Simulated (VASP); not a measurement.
OSZICAR of a VASP run on WSe₂:

**OSZICAR**
```
       N       E                     dE             d eps       ncg     rms          rms(c)
DAV:   1    -0.865133164507E+02   -0.86513E+02   -0.14389E-03  1798   0.350E-01    0.298E-02
DAV:   2    -0.865132781287E+02    0.38322E-04   -0.28320E-04  2202   0.845E-02    0.120E-02
DAV:   3    -0.865132781506E+02   -0.21868E-07   -0.23509E-05  2100   0.237E-02    0.526E-03
DAV:   4    -0.865132777194E+02    0.43114E-06   -0.19917E-06  1446   0.612E-03
   1 F= -.91730779E+02 E0= -.91730779E+02  d E =-.730957E-15
```

Task: Which electronic solver shows in the log?

Result: It is blocked Davidson (ALGO = Normal, or the opening steps of other solvers). The INCAR had ALGO = Normal.

Task: Can the final energy be trusted as converged?

Result: The calculation finished and met its thresholds. It stopped with EDIFF = 1E-6, NELM = 100 (PBE GGA with D3 dispersion (Becke-Johnson damping), plane waves, VASP's PBE PAW potentials (set 64)).

The cell is a sheet of four layers (12 atoms) with vacuum, built from WSe2 (2H layered). The run started from the orbitals of an earlier one (WAVECAR), so the first step is already close to the final energy.
